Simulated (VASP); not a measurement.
OSZICAR of a VASP run on TiSe₂ (1T layered):

File OSZICAR:
```
       N       E                     dE             d eps       ncg     rms          rms(c)
DAV:   1     0.192802034696E+03    0.19280E+03   -0.11116E+04  3744   0.137E+03
DAV:   2    -0.205600925051E+01   -0.19486E+03   -0.19295E+03  4160   0.352E+02
DAV:   3    -0.208190927040E+02   -0.18763E+02   -0.18330E+02  5872   0.100E+02
DAV:   4    -0.213531934426E+02   -0.53410E+00   -0.53387E+00  4752   0.172E+01
DAV:   5    -0.213773694473E+02   -0.24176E-01   -0.24174E-01  5920   0.296E+00    0.124E+01
DAV:   6    -0.199432163294E+02    0.14342E+01   -0.48234E+01  5176   0.492E+01    0.120E+01
DAV:   7    -0.185551956533E+02    0.13880E+01   -0.32116E+01  5216   0.368E+01    0.506E+00
DAV:   8    -0.182594586368E+02    0.29574E+00   -0.47074E+00  4704   0.158E+01    0.219E+00
DAV:   9    -0.182059978439E+02    0.53461E-01   -0.41937E-01  4672   0.483E+00    0.562E-01
DAV:  10    -0.182066301131E+02   -0.63227E-03   -0.35387E-02  4968   0.141E+00    0.224E-01
DAV:  11    -0.182072928181E+02   -0.66271E-03   -0.19097E-02  5136   0.900E-01    0.207E-01
DAV:  12    -0.182065323554E+02    0.76046E-03   -0.41971E-03  5192   0.436E-01    0.463E-02
DAV:  13    -0.182065294074E+02    0.29479E-05   -0.11182E-04  4496   0.675E-02    0.226E-02
DAV:  14    -0.182065243202E+02    0.50873E-05   -0.77577E-05  5608   0.502E-02    0.479E-03
DAV:  15    -0.182065256954E+02   -0.13752E-05   -0.33372E-06  3840   0.143E-02    0.277E-03
DAV:  16    -0.182065258368E+02   -0.14145E-06   -0.63834E-08  3384   0.190E-03    0.200E-03
DAV:  17    -0.182065258361E+02    0.67985E-09   -0.26865E-07  2920   0.322E-03
   1 F= -.18206526E+02 E0= -.18206617E+02  d E =0.272162E-03
```

### Question
Which electronic solver shows in the log?

### Answer
It is blocked Davidson (ALGO = Normal, or the opening steps of other solvers). The INCAR had ALGO = Normal.

### Question
Can the final energy be trusted as converged?

### Answer
The run converged. It stopped with EDIFF = 1E-7, NELM = 100 (PBE GGA, plane waves, VASP's PBE PAW potentials (set 64)). Without a dispersion term in the relaxation, distances and binding between the weakly bound layers, chains or molecules are unreliable, and so is what depends on them.

The compound is TiSe2 in the 1T layered structure. This cell was strained or had an atom moved on purpose.
